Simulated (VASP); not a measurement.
# Cs2Tl2SeO (Cm) in VASP: single point with PBE

Aim: the single point of Cs2Tl2SeO with PBE.

Everything below comes from runs of VASP 6.6.1. Logs are shortened: lines on timing, memory, paths and dates and some standing lists are left out, and cuts for length are marked.

### Step 1. The cell of the first run

Symmetry: Cm, No. 8, monoclinic system. The conventional cell has a = 14.580 Å, b = 4.244 Å, c = 7.741 Å, α = 90.00°, β = 111.05°, γ = 90.00°. Within 4.0 Å of Cs (site symmetry m) lie 2 O at 3.08 Å and 1 Se at 3.53 Å and 3 Tl at 3.77 to 3.79 Å. Cs (site symmetry m) has 1 O at 3.03 Å and 2 Se at 3.53 Å and 2 Tl at 3.89 Å within 4.0 Å. Within 3.5 Å of Tl (site symmetry m) lie 2 O at 2.62 Å and 1 Se at 2.92 Å. Tl (site symmetry m) has 1 O at 2.42 Å and 2 Se at 2.96 Å within 3.2 Å. Within 3.2 Å of O (site symmetry m) lie 3 Tl at 2.42 to 2.62 Å and 3 Cs at 3.03 to 3.08 Å. Within 3.8 Å of Se (site symmetry m) lie 3 Tl at 2.92 to 2.96 Å and 3 Cs at 3.53 Å.

### Step 2. Single point, PBE

Input file INCAR:

```
  ALGO = Normal
  EDIFF = 1E-6
  ENCUT = 520
  GGA = PE
  ISIF = 2
  ISMEAR = 0
  LASPH = True
  LCHARG = False
  LREAL = False
  LWAVE = False
  NBANDS = 37
  NELM = 60
  PREC = Accurate
  SIGMA = 0.01
```

Input file KPOINTS:

```
k-points
0
Gamma
  6 4 6
```

Input file POSCAR:

```
Cs2Tl2SeO
1.0
    4.2436062000      0.0000000000      0.0000000000
    0.0000000000      7.7409416460      0.0000000000
    2.1218031000      2.6180142030      6.8038614140
Cs Tl O Se
2 2 1 1
Direct
    0.1210965294      0.2954996165      0.7578069412
    0.8900158807      0.6213375876      0.2199682386
    0.3509716261      0.1794161706      0.2980567478
    0.6397210848      0.9036384308      0.7205578304
    0.7545105743      0.2192707055      0.4909788514
    0.2436843047      0.7808374892      0.5126313906
```

Potentials or basis: VASP PAW PBE potentials, release 64 (Cs_sv, Tl_d, O, Se).

The run is started by

```bash
$ cat potpaw_PBE.64/Cs_sv/POTCAR potpaw_PBE.64/Tl_d/POTCAR potpaw_PBE.64/O/POTCAR potpaw_PBE.64/Se/POTCAR > POTCAR
$ mpirun -np 1 vasp_std > vasp.out
```

OUTCAR:

```text
EDIFF = 1E-6
   ENCUT = 520
   GGA = PE
   ISIF = 2
   ISMEAR = 0
   LASPH = True
   LREAL = False
   NELM = 60
   PREC = Accurate

 ion  position               nearest neighbor table
   1  0.121  0.295  0.758-
   2  0.890  0.621  0.220-
   3  0.351  0.179  0.298-   5 2.62   5 2.62   6 2.92   4 3.72   4 3.72
   4  0.640  0.904  0.721-   5 2.42   6 2.96   6 2.96   3 3.72   3 3.72
   5  0.755  0.219  0.491-   4 2.42   3 2.62   3 2.62
   6  0.244  0.781  0.513-   3 2.92   4 2.96   4 2.96

  LATTYP: Found a base centered monoclinic cell.
 ALAT       =    14.5803331249
 B/A-ratio  =     0.2910500167
 C/A-ratio  =     0.5309166519
 COS(beta)  =    -0.3591158282

  Lattice vectors:

 A1 = (   2.1218031000,  -2.6180142030,  -6.8038614140)
 A2 = (  -2.1218031000,  -2.6180142030,  -6.8038614140)
 A3 = (   0.0000000000,   7.7409416460,   0.0000000000)

Analysis of symmetry for initial positions (statically):
=====================================================================
 Subroutine PRICEL returns:
 Original cell was already a primitive cell.

 Routine SETGRP: Setting up the symmetry group for a
 base centered monoclinic supercell.

 Subroutine GETGRP returns: Found  2 space group operations
 (whereof  2 operations were pure point group operations)
 out of a pool of  4 trial point group operations.

The static configuration has the point symmetry C_1h.

Analysis of symmetry for dynamics (positions and initial velocities):
=====================================================================
 Subroutine PRICEL returns:
 Original cell was already a primitive cell.

 Routine SETGRP: Setting up the symmetry group for a
 base centered monoclinic supercell.

 Subroutine GETGRP returns: Found  2 space group operations
 (whereof  2 operations were pure point group operations)
 out of a pool of  4 trial point group operations.

The dynamic configuration has the point symmetry C_1h.

 Subroutine INISYM returns: Found  2 space group operations
 (whereof  2 operations are pure point group operations),
 and found     1 'primitive' translations

----------------------------------------------------------------------------------------

[... 90 lines left out ...]
 SYSTEM =  unknown system
   PREC   = accura    normal or accurate (medium, high low for compatibility)
   ISTART =      0    job   : 0-new  1-cont  2-samecut
   ICHARG =      2    charge: 1-file 2-atom 10-const
   ISPIN  =      1    spin polarized calculation?
   LNONCOLLINEAR =      F non collinear calculations
   LSORBIT =      F    spin-orbit coupling
   LASPH  =      T    aspherical Exc in radial PAW
   ENCUT  =  520.0 eV  38.22 Ry    6.18 a.u.   7.89 14.39 14.12*2*pi/ulx,y,z
   NELM   =     60;   NELMIN=  2; NELMDL= -5     # of ELM steps
   EDIFF  = 0.1E-05   stopping-criterion for ELM
   LREAL  =      F    real-space projection
[... 7 lines left out ...]
   TEBEG  =    0.0;   TEEND  =   0.0 temperature during run
   PSTRESS=    0.0 pullay stress
   NELECT =      56.0000    total number of electrons
   NUPDOWN=      -1.0000    fix difference up-down
   EMIN   =  10.00;   EMAX   =-10.00  energy-range for DOS
   EFERMI =   0.00;   METHOD = LEGACY
   ISMEAR =     0;   SIGMA  =   0.01  broadening in eV -4-tet -1-fermi 0-gaus
   EFERMI_NEDOS =   21; number of points for ismear=-14 and -15
   IALGO  =     38    algorithm
   IMIX   =      4    mixing-type and parameters
     AMIX     =   0.40;   BMIX     =  1.00
     AMIX_MAG =   1.60;   BMIX_MAG =  1.00
  volume/ion in A,a.u.               =      37.25       251.38
  Fermi-wavevector in a.u.,A,eV,Ry     =   1.032071  1.950331 14.492513  1.065170
  Thomas-Fermi vector in A             =   2.166250
   LORBIT       =      0    0 simple, 1 ext, 2 COOP (PROOUT), +10 PAW based schemes
   GGA     = PE    functional components
   LHFCALC =     F    Hartree Fock is set to
   AEXX    =    0.0000 exact exchange contribution
   IVDW    =     0    specifies the selected vdW correction
   LEPSILON=     F    determine dielectric tensor
   LRPA    =     F    only Hartree local field effects (RPA)
 non-spin polarized calculation
 Gauss-broadening in eV      SIGMA  =   0.01
  energy-cutoff  :      520.00
  volume of cell :      223.50
 maximum number of plane-waves:      6042
   NGX = 15   NGY = 29   NGZ = 29

 number of electron      55.9999996 magnetization

 Free energy of the ion-electron system (eV)
  ---------------------------------------------------
  ext. energy  EPLUGINS =         0.00000000
  ---------------------------------------------------
  free energy    TOTEN  =       -19.45932183 eV

  energy without entropy =      -19.45932183  energy(sigma->0) =      -19.45932183

 E-fermi :   2.1642     XC(G=0):  -7.9782

 val. band max:        2.0373739522   @ k =   0.0000   0.0000   0.5000
 cond. band min:       3.2866338069   @ k =   0.0000   0.5000   0.5000
 fundamental gap:      1.2492598547
 Fermi energy:         2.1642263629

 k-point     1 :       0.0000    0.0000    0.0000
  band No.  band energies     occupation
      1     -19.8204      2.00000
      2     -19.7238      2.00000
      3     -13.8368      2.00000
      4      -9.7842      2.00000
      5      -8.5595      2.00000
      6      -8.5351      2.00000
[... 949 lines left out ...]
     36       6.6537      0.00000
     37       7.2226      0.00000

 [... further k-points ...]

------------------------ aborting loop because EDIFF is reached ----------------------------------------

  FORCE on cell =-STRESS in cart. coord.  units (eV):
  Direction    XX          YY          ZZ          XY          YZ          ZX
  --------------------------------------------------------------------------------------
  -------------------------------------------------------------------------------------
  Total        0.0774800      0.0836197      0.0316905      0.0000000      0.0165924      0.0000000
  in kB        0.5554125      0.5994247      0.2271723      0.0000000      0.1189422      0.0000000
  external PRESSURE =       0.4606698 kB  Pullay stress =       0.0000000 kB

 VOLUME and BASIS-vectors are now :
 -----------------------------------------------------------------------------
  energy-cutoff  :      520.00
  volume of cell :      223.50
      direct lattice vectors                 reciprocal lattice vectors
     4.243606200  0.000000000  0.000000000     0.235648633  0.000000000 -0.073487681
     0.000000000  7.740941646  0.000000000     0.000000000  0.129183250 -0.049707594
     2.121803100  2.618014203  6.803861414     0.000000000  0.000000000  0.146975363

 POSITION                                       TOTAL-FORCE (eV/Angst)
 -----------------------------------------------------------------------------------
      2.12180      4.27139      5.15601         0.000000      0.004540      0.012283
      4.24361      5.38562      1.49663        -0.000000      0.000724     -0.010177
      2.12180      2.16917      2.02794        -0.000000      0.006604     -0.010951
      4.24361      8.88144      4.90258        -0.000000      0.000630      0.009859
      4.24361      2.98275      3.34055        -0.000000     -0.008968     -0.001780
      2.12180      7.38649      3.48787        -0.000000     -0.003529      0.000766
 -----------------------------------------------------------------------------------
    total drift:                               -0.000024      0.001630      0.000409

  FREE ENERGIE OF THE ION-ELECTRON SYSTEM (eV)
  ---------------------------------------------------
  free  energy   TOTEN  =       -19.4593218315 eV

  energy  without entropy=      -19.4593218315  energy(sigma->0) =      -19.45932183
```

OSZICAR:

```text
N       E                     dE             d eps       ncg     rms          rms(c)
DAV:   1     0.363094326598E+03    0.36309E+03   -0.25766E+04  3478   0.131E+03
DAV:   2     0.767005351559E+01   -0.35542E+03   -0.34561E+03  4195   0.268E+02
DAV:   3    -0.237622303960E+02   -0.31432E+02   -0.31250E+02  3963   0.727E+01
DAV:   4    -0.242639535367E+02   -0.50172E+00   -0.50101E+00  4056   0.101E+01
DAV:   5    -0.242693613684E+02   -0.54078E-02   -0.54073E-02  3998   0.102E+00    0.114E+01
DAV:   6    -0.198427217471E+02    0.44266E+01   -0.22686E+01  4237   0.265E+01    0.782E+00
DAV:   7    -0.195555500629E+02    0.28717E+00   -0.62666E+00  3698   0.872E+00    0.354E+00
DAV:   8    -0.194537247663E+02    0.10183E+00   -0.75145E-01  3898   0.332E+00    0.132E+00
DAV:   9    -0.194523297331E+02    0.13950E-02   -0.98040E-02  4503   0.126E+00    0.529E-01
DAV:  10    -0.194565681165E+02   -0.42384E-02   -0.28723E-02  3876   0.696E-01    0.218E-01
DAV:  11    -0.194583607917E+02   -0.17927E-02   -0.46153E-03  3838   0.268E-01    0.975E-02
DAV:  12    -0.194592386433E+02   -0.87785E-03   -0.13437E-03  3766   0.153E-01    0.297E-02
DAV:  13    -0.194592945380E+02   -0.55895E-04   -0.25489E-04  4195   0.674E-02    0.136E-02
DAV:  14    -0.194593208768E+02   -0.26339E-04   -0.69293E-05  3796   0.335E-02    0.788E-03
DAV:  15    -0.194593218315E+02   -0.95469E-06   -0.99620E-06  3933   0.122E-02
   1 F= -.19459322E+02 E0= -.19459322E+02  d E =-.510996E-74
```

stdout:

```text
POSCAR found type information on POSCAR CsTlO Se
 POSCAR found :  4 types and       6 ions
 scaLAPACK will be used
 LDA part: xc-table for (Slater+PW92), standard interpolation
 POSCAR, INCAR and KPOINTS ok, starting setup
 FFT: planning ... GRIDC
 FFT: planning ... GRID_SOFT
 FFT: planning ... GRID
 WAVECAR not read
 entering main loop
```

Run time: 3.9 min. Hardware: 1 thread of Intel Xeon 6975P-C (Granite Rapids), shared host; peak memory 0.56 GiB.

Results:

```yaml
Free_energy: -19.4593 eV
Pressure: 0.0 GPa
Largest_force: 0.013 eV/Å
Band_gap_on_the_k_mesh: 1.25 eV, indirect (least direct gap 1.36 eV)
```

Forces in eV/Å, atoms in the order of the input:
```
Cs   0.000  0.005  0.012
Cs   0.000  0.001 -0.010
Tl   0.000  0.007 -0.011
Tl   0.000  0.001  0.010
O    0.000 -0.009 -0.002
Se   0.000 -0.004  0.001
```

Caveat: spin-orbit coupling is left out, which moves the levels of the heavy elements. A k mesh can miss the band edges.
